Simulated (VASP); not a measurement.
A 63-atom supercell of MgO (rock salt) holds O vacancy in charge state -1. It is relaxed twice, with the total moment held at 1 and at 3 μB. The numbers are results of PBE GGA, VASP's PBE PAW potentials (set 64) (plane waves; VASP 6.6.1), not measurements. Settings: PREC = Normal, LREAL = Auto, ISYM = 0, NELECT = 251.0, EDIFF = 1E-5, 400 eV cut-off, 1×1×1 Γ-centred mesh, Gaussian smearing of 0.050 eV, potentials Mg O.

The cell is charged, with a uniform compensating background. The supercell is sampled at Γ alone, which is coarse: total energies, pressure and levels can be off, energies of defects by several tenths of an eV or more. With 1 μB, the extra electron isn't bound at the vacancy but spreads over the cell like a conduction-band state, so the energy difference between the spin states belongs to this cell size and mesh, not to an isolated defect.

Q: Which spin state lies lower, and by how much?

A: The state with 1 μB lies lower, by 3.39 eV.

The cell is a supercell with a defect, built from MgO (rock salt).
